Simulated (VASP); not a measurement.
Set up this calculation in VASP 6.6.1, as the native input.

| Property | Result |
| --- | --- |
| Task | single point |
| Functional | PBE |
| Potentials or basis | VASP PAW PBE potentials, release 64 (O, I, Bi_d, Ba_sv) |
| Cutoff | 520 eV |
| k mesh | 3 × 2 × 3 |
| Occupations | fermi-dirac, width 0.1 eV |
| Spin | no spin polarisation |
| Dipole correction | no |
| Further INCAR settings | ALGO = Fast; EDIFF = 1e-07; NBANDS = 51 |

The structure of Ba2Bi2I2O3 (a cell with a defect) lies in POSCAR:

```
Ba2Bi2I2O3
1.0
    6.1733160000      0.0230080000      0.0508620000
    3.0599910000     -7.3926260000      0.0154950000
   -0.0489450000     -0.0082500000     -6.0242210000
O I Bi Ba
3 2 2 2
Direct
    0.2474612004      0.0088545563     -0.0019194892
    0.7747856602      0.9819473412      0.4958573768
    0.7518102643     -0.0011645030      0.9844103544
    0.7549514107      0.4998903755      0.7429496926
    0.2563417313      0.4850842424      0.2544882456
    0.0538361141      0.8622215641      0.7478919408
    0.9524261838      0.1299051642      0.2240153841
    0.3978503774      0.1998146119      0.7716419423
    0.6100635607      0.7930539168      0.2829500152
```

The cell was built by a generator and needn't be a form met in nature.

The input as run:

INCAR

```
PREC = Accurate
ENCUT = 520
EDIFF = 1E-7
ISMEAR = -1
SIGMA = 0.1
LREAL = F
LASPH = T
NELM = 100
ALGO = Fast
ISIF = 2
LWAVE = F
LCHARG = T
GGA = PE
LELF = T
LVHAR = T
NBANDS = 51
```

KPOINTS

```
Automatic mesh
0
Gamma
  3 2 3
```

Potentials or basis: VASP PAW PBE potentials, release 64 (O, I, Bi_d, Ba_sv).

Run with:

```sh
$ cat potpaw_PBE.64/O/POTCAR potpaw_PBE.64/I/POTCAR potpaw_PBE.64/Bi_d/POTCAR potpaw_PBE.64/Ba_sv/POTCAR > POTCAR
$ mpirun -np 1 vasp_std > vasp.out
```

Results of the run:

```
Pressure               : -1.1 GPa
Largest force          : 1.948 eV/Å
Band gap on the k mesh : 0.78 eV, indirect (least direct gap 0.85 eV)
```

Caveat: the k mesh is coarse (spacing up to 0.42 Å⁻¹), so the values aren't converged; spin-orbit coupling is left out, which as a rule narrows the gap of such compounds by several tenths of an eV.

Run time: 6.6 min on 1 thread of Intel(R) Xeon(R) Platinum 8375C CPU @ 2.90GHz (Ice Lake), on a shared host, peak memory 0.43 GiB.
